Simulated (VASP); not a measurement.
Data:

```
CELL_PARAMETERS angstrom
      2.34408     0.00000     0.00000
      0.00000     2.34408     0.00000
      0.00000     0.00000     2.34408
ATOMIC_POSITIONS crystal
  Mn 0.00000 0.00000 0.00000
```
Starting moments (μB, in the order of the record's atoms Mn): 4.0.

Calculation: PBEsol GGA, VASP's PBE PAW potentials (set 64) (plane waves; VASP). Settings: 400 eV cut-off, 14×14×14 Γ-centred mesh, first-order Methfessel-Paxton smearing of 0.10 eV, potentials Mn_pv.

Energy and stress use the plane-wave basis of the starting cell. The moments were started parallel, and other spin orders were not tried in this run.

The ions, cell shape and volume are relaxed. Which structure does the run end with?

```
CELL_PARAMETERS angstrom
      2.25188     0.00000     0.00000
      0.00000     2.25188     0.00000
      0.00000     0.00000     2.25188
ATOMIC_POSITIONS crystal
  Mn 0.00000 0.00000 0.00000
```
Space group Pm-3m (221), at a tolerance of 0.03 Å. The cell ends with 0.36 μB, on the sites 0.36 μB.

How do energy and volume change from the first to the last step?

The energy (σ→0) changes by -508.3 meV/atom and the volume by -11.3 %, in 23 ionic steps. Most of the energy change doesn't come from the relaxation of the cell: at the same volume of 12.88 Å³, step 1 gives -8.2786 eV and step 19 -8.6772 eV, so step 1 was in a higher or unconverged electronic state. The run also warned that self-consistency was not reached within the allowed number of electronic steps.

```json
[
 {"step": "1", "E(σ→0) (eV)": "-8.2786", "max force (eV/Å)": "0.000", "pressure (GPa)": "14.25", "volume (Å³)": "12.88"},
 {"step": "2", "E(σ→0) (eV)": "-8.3179", "max force (eV/Å)": "0.000", "pressure (GPa)": "-27.30", "volume (Å³)": "15.14"},
 {"step": "3", "E(σ→0) (eV)": "-8.5741", "max force (eV/Å)": "0.000", "pressure (GPa)": "-27.52", "volume (Å³)": "13.55"},
 {"step": "4", "E(σ→0) (eV)": "-8.6464", "max force (eV/Å)": "0.000", "pressure (GPa)": "-23.76", "volume (Å³)": "13.10"},
 {"step": "5", "E(σ→0) (eV)": "-8.6661", "max force (eV/Å)": "0.000", "pressure (GPa)": "-22.48", "volume (Å³)": "12.96"},
 {"step": "6", "E(σ→0) (eV)": "-8.6730", "max force (eV/Å)": "0.000", "pressure (GPa)": "-22.06", "volume (Å³)": "12.91"},
 {"step": "7", "E(σ→0) (eV)": "-8.6756", "max force (eV/Å)": "0.000", "pressure (GPa)": "-21.81", "volume (Å³)": "12.89"},
 {"step": "8", "E(σ→0) (eV)": "-8.6766", "max force (eV/Å)": "0.000", "pressure (GPa)": "-21.67", "volume (Å³)": "12.88"},
 {"step": "9", "E(σ→0) (eV)": "-8.6769", "max force (eV/Å)": "0.000", "pressure (GPa)": "-21.67", "volume (Å³)": "12.88"},
 {"step": "10", "E(σ→0) (eV)": "-8.6771", "max force (eV/Å)": "0.000", "pressure (GPa)": "-21.65", "volume (Å³)": "12.88"},
 {"step": "11", "E(σ→0) (eV)": "-8.6772", "max force (eV/Å)": "0.000", "pressure (GPa)": "-21.54", "volume (Å³)": "12.88"},
 {"step": "12", "E(σ→0) (eV)": "-8.6772", "max force (eV/Å)": "0.000", "pressure (GPa)": "-21.61", "volume (Å³)": "12.88"},
 {"step": "13", "E(σ→0) (eV)": "-8.6772", "max force (eV/Å)": "0.000", "pressure (GPa)": "-21.64", "volume (Å³)": "12.88"},
 {"step": "14", "E(σ→0) (eV)": "-8.6772", "max force (eV/Å)": "0.000", "pressure (GPa)": "-21.65", "volume (Å³)": "12.88"},
 {"step": "15", "E(σ→0) (eV)": "-8.6772", "max force (eV/Å)": "0.000", "pressure (GPa)": "-21.65", "volume (Å³)": "12.88"},
 {"step": "16", "E(σ→0) (eV)": "-8.6772", "max force (eV/Å)": "0.000", "pressure (GPa)": "-21.66", "volume (Å³)": "12.88"},
 {"step": "17", "E(σ→0) (eV)": "-8.6772", "max force (eV/Å)": "0.000", "pressure (GPa)": "-21.66", "volume (Å³)": "12.88"},
 {"step": "18", "E(σ→0) (eV)": "-8.6772", "max force (eV/Å)": "0.000", "pressure (GPa)": "-21.66", "volume (Å³)": "12.88"},
 {"step": "19", "E(σ→0) (eV)": "-8.6772", "max force (eV/Å)": "0.000", "pressure (GPa)": "-21.66", "volume (Å³)": "12.88"},
 {"step": "20", "E(σ→0) (eV)": "-8.7787", "max force (eV/Å)": "0.000", "pressure (GPa)": "-6.99", "volume (Å³)": "11.79"},
 {"step": "21", "E(σ→0) (eV)": "-8.7869", "max force (eV/Å)": "0.000", "pressure (GPa)": "-0.27", "volume (Å³)": "11.44"},
 {"step": "22", "E(σ→0) (eV)": "-8.7869", "max force (eV/Å)": "0.000", "pressure (GPa)": "0.20", "volume (Å³)": "11.41"},
 {"step": "23", "E(σ→0) (eV)": "-8.7869", "max force (eV/Å)": "0.000", "pressure (GPa)": "0.03", "volume (Å³)": "11.42"}
]
```

The structure was generated: Mn was put into the simple-cubic type (Pm-3m), which need not be its known phase. This run relaxes it. Symmetry was kept, so distortions that lower it aren't found.
